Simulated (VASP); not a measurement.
These are PBE GGA, VASP's PBE PAW potentials (set 64) (plane waves; VASP) values and carry that method's errors.

VASP ran on this input.

KPOINTS:
```
Regular mesh
0
gamma
  7 7 7
```

### POSCAR
```
EuS
1
    0.0000000000     2.9380081753     2.9380081753
    2.9380081753    -0.0000000000     2.9380081753
    2.9380081753     2.9380081753     0.0000000000
Eu S
1 1
Direct
  0.0000000000   0.0000000000   0.0000000000
  0.5000000000   0.5000000000   0.5000000000
```

**INCAR**
```
SYSTEM = EuS
PREC = Accurate
ENCUT = 520
EDIFF = 1E-6
NELM = 100
ALGO = Normal
LREAL = .FALSE.
LASPH = .TRUE.
ISMEAR = 0
SIGMA = 0.05
GGA = PE
LMAXMIX = 6
LWAVE = .FALSE.
LCHARG = .FALSE.
IBRION = 2
ISIF = 3
NSW = 60
EDIFFG = -0.01
```

POTCAR, in this order: Eu_2 S (PBE.64 set). Program: vasp_std.

What VASP printed:

OUTCAR:
```
 ion  position               nearest neighbor table
   1  0.000  0.000  0.000-   2 2.94   2 2.94   2 2.94   2 2.94   2 2.94   2 2.94
   2  0.500  0.500  0.500-   1 2.94   1 2.94   1 2.94   1 2.94   1 2.94   1 2.94
  LATTYP: Found a face centered cubic cell.
 ALAT       =     5.8760163506
 Subroutine PRICEL returns:
 Original cell was already a primitive cell.
 Subroutine GETGRP returns: Found 48 space group operations
The static configuration has the point symmetry O_h .
The dynamic configuration has the point symmetry O_h .
 Subroutine INISYM returns: Found 48 space group operations
 Subroutine IBZKPT returns following result:
 Found     20 irreducible k-points:

 Following reciprocal coordinates:
            Coordinates               Weight
  0.000000  0.000000  0.000000      1.000000
  0.142857  0.000000  0.000000      8.000000
  0.285714  0.000000  0.000000      8.000000
  0.428571  0.000000  0.000000      8.000000
  0.142857  0.142857  0.000000      6.000000
  0.285714  0.142857  0.000000     24.000000
  0.428571  0.142857  0.000000     24.000000
 -0.428571  0.142857  0.000000     24.000000
 -0.285714  0.142857  0.000000     24.000000
 -0.142857  0.142857  0.000000     12.000000
  0.285714  0.285714  0.000000      6.000000
  0.428571  0.285714  0.000000     24.000000
 -0.428571  0.285714  0.000000     24.000000
 -0.285714  0.285714  0.000000     12.000000
  0.428571  0.428571  0.000000      6.000000
 -0.428571  0.428571  0.000000     12.000000
  0.428571  0.285714  0.142857     24.000000
 -0.428571  0.285714  0.142857     48.000000
 -0.428571  0.428571  0.142857     24.000000
 -0.285714  0.428571  0.142857     24.000000
   k-points           NKPTS =     20   k-points in BZ     NKDIM =     20   number of bands    NBANDS=     11
   number of dos      NEDOS =    301   number of ions     NIONS =      2
   total plane-waves  NPLWV =  32768
   dimension x,y,z NGX =    32 NGY =   32 NGZ =   32
...
```

OSZICAR:
```
       N       E                     dE             d eps       ncg     rms          rms(c)
DAV:   1     0.666137374240E+02    0.66614E+02   -0.59934E+03   464   0.112E+03
DAV:   2    -0.352065478182E+01   -0.70134E+02   -0.65856E+02   618   0.282E+02
DAV:   3    -0.107750708937E+02   -0.72544E+01   -0.70006E+01   724   0.680E+01
DAV:   4    -0.109150666003E+02   -0.14000E+00   -0.13974E+00   706   0.798E+00
DAV:   5    -0.109167278188E+02   -0.16612E-02   -0.16601E-02   705   0.848E-01    0.137E+01
DAV:   6    -0.106191945285E+02    0.29753E+00   -0.89691E-01   696   0.566E+00    0.958E+00
DAV:   7    -0.106344332375E+02   -0.15239E-01   -0.17583E-01   768   0.282E+00    0.315E+00
DAV:   8    -0.106370622835E+02   -0.26290E-02   -0.24357E-02   704   0.107E+00    0.143E-01
DAV:   9    -0.106373988034E+02   -0.33652E-03   -0.73079E-04   570   0.229E-01    0.117E-01
DAV:  10    -0.106377241088E+02   -0.32531E-03   -0.47765E-04   574   0.171E-01    0.784E-02
DAV:  11    -0.106377142874E+02    0.98214E-05   -0.71193E-05   720   0.542E-02    0.213E-02
DAV:  12    -0.106377152110E+02   -0.92362E-06   -0.35310E-06   550   0.159E-02
   1 F= -.10637715E+02 E0= -.10637715E+02  d E =-.106377E+02
```

File OUTCAR:
```
------------------------ aborting loop because EDIFF is reached ----------------------------------------
  FORCE on cell =-STRESS in cart. coord.  units (eV):
  Direction    XX          YY          ZZ          XY          YZ          ZX
  --------------------------------------------------------------------------------------
  Total        0.0040587      0.0040587      0.0040587     -0.0000000      0.0000000      0.0000000
  in kB        0.1282060      0.1282060      0.1282060     -0.0000000      0.0000000      0.0000000
  external PRESSURE =       0.1282060 kB  Pullay stress =       0.0000000 kB
  volume of cell :       50.72
      direct lattice vectors                 reciprocal lattice vectors
     0.000000000  2.938008175  2.938008175    -0.170183325  0.170183325  0.170183325
     2.938008175  0.000000000  2.938008175     0.170183325 -0.170183325  0.170183325
     2.938008175  2.938008175  0.000000000     0.170183325  0.170183325 -0.170183325
  FREE ENERGIE OF THE ION-ELECTRON SYSTEM (eV)
  ---------------------------------------------------
  free  energy   TOTEN  =       -10.6377152110 eV

  energy  without entropy=      -10.6377152110  energy(sigma->0) =      -10.63771521

 reached required accuracy - stopping structural energy minimisation
```
(Selected blocks of OUTCAR.)

**OUTCAR**
```
 val. band max:        1.9414862097   @ k =   0.0000   0.0000   0.0000

 cond. band min:       4.0233377589   @ k =   0.4286   0.4286   0.0000


 Fermi energy:         2.2057902774

 k-point     1 :       0.0000    0.0000    0.0000
  band No.  band energies     occupation
      1     -14.0871      2.00000
      2     -14.0871      2.00000
      3     -14.0871      2.00000
      4      -9.1214      2.00000
      5       1.9415      2.00000
      6       1.9415      2.00000
      7       1.9415      2.00000
      8       5.8832      0.00000
      9       6.0172      0.00000
     10       6.0172      0.00000
     11       6.0172      0.00000

 k-point     2 :       0.1429    0.0000    0.0000
  band No.  band energies     occupation
      1     -14.1976      2.00000
      2     -14.0931      2.00000
      3     -14.0931      2.00000
      4      -8.9209      2.00000
      5       1.1779      2.00000
      6       1.5993      2.00000
      7       1.5993      2.00000
      8       6.0237      0.00000
      9       6.3792      0.00000
     10       6.3792      0.00000
     11       6.8648      0.00000

 k-point     3 :       0.2857    0.0000    0.0000
  band No.  band energies     occupation
      1     -14.4238      2.00000
      2     -14.1067      2.00000
      3     -14.1067      2.00000
      4      -8.4753      2.00000
      5      -0.0279      2.00000
      6       1.0106      2.00000
      7       1.0106      2.00000
      8       6.3738      0.00000
      9       7.3549      0.00000
     10       7.3549      0.00000
     11       8.4977      0.00000

 k-point     4 :       0.4286    0.0000    0.0000
  band No.  band energies     occupation
      1     -14.5879      2.00000
      2     -14.1175      2.00000
      3     -14.1175      2.00000
      4      -8.1129      2.00000
      5      -0.7990      2.00000
      6       0.6387      2.00000
      7       0.6387      2.00000
      8       7.2665      0.00000
      9       8.6529      0.00000
...
```

The 4f electrons are frozen in the core of the lanthanide potential, so 4f levels, which can set the real gap, and their magnetism are missing.

The compound is EuS in the rock salt structure. It was relaxed first. The start is the result of an earlier pass.
